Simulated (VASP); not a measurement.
An input for Quantum ESPRESSO's pw.x (written as the equivalent of a VASP run, and not itself run):

```
&CONTROL
  calculation = 'scf'
  pseudo_dir = './pseudo'
  outdir = './out'
  tprnfor = .true.
  tstress = .true.
/
&SYSTEM
  ibrav = 0
  nat = 1
  ntyp = 1
  ecutwfc = 98
  occupations = 'smearing'
  smearing = 'methfessel-paxton'
  degauss = 0.00735
  input_dft = 'pbe'
  nspin = 2
  starting_magnetization(1) = 0.06
/
&ELECTRONS
  conv_thr = 7.3e-09
  electron_maxstep = 100
/
ATOMIC_SPECIES
  Ni 58.693 Ni.upf
CELL_PARAMETERS angstrom
     0.0000000    1.7563365    1.7299914
     1.7563365    0.0000000    1.7299914
     1.7563365    1.7563365    0.0000000
ATOMIC_POSITIONS crystal
  Ni   0.0000000  0.0000000  0.0000000
K_POINTS automatic
  16 16 16 0 0 0
```

Task: Write the VASP files for the same calculation (PBE).

Result: This is not unique; one that fits is 
### KPOINTS
```
Automatic mesh
0
Gamma
16 16 16
0 0 0
```

### INCAR
```
ISIF=2   ! forces and stress, cell fixed
SYSTEM=Ni
LWAVE=.FALSE.
EDIFF=1E-7
ISMEAR=1   ! Methfessel-Paxton
PREC=Accurate
ISPIN=2   ! spin-polarised
LMAXMIX=4
LASPH=.TRUE.   ! aspherical one-centre terms
GGA=PE   ! PBE
NELM=100   ! most electronic steps
LCHARG=.FALSE.
LREAL=.FALSE.   ! projection in real space or not
MAGMOM=0.6
LORBIT=10
SIGMA=0.1
ENCUT=480
ALGO=Normal   ! blocked Davidson
```

**POSCAR**
```
Ni
1
    0.0000000000     1.7563364685     1.7299914214
    1.7563364685     0.0000000000     1.7299914214
    1.7563364685     1.7563364685     0.0000000000
Ni
1
Direct
  0.0000000000   0.0000000000   0.0000000000
```

POTCAR, in this order: Ni (PBE.64 set). Program: vasp_std.

What does not carry over: the potentials are each code's own (VASP's PAW set, PseudoDojo norm-conserving files in pw.x), so ENCUT and ecutwfc are chosen apart and not converted; conv_thr bounds pw.x's estimated SCF error, while EDIFF bounds the energy change between steps; starting_magnetization is a fraction of the valence charge and MAGMOM a moment in μB, so they match only roughly.

The compound is Ni in the fcc structure. This cell was strained or had an atom moved on purpose.
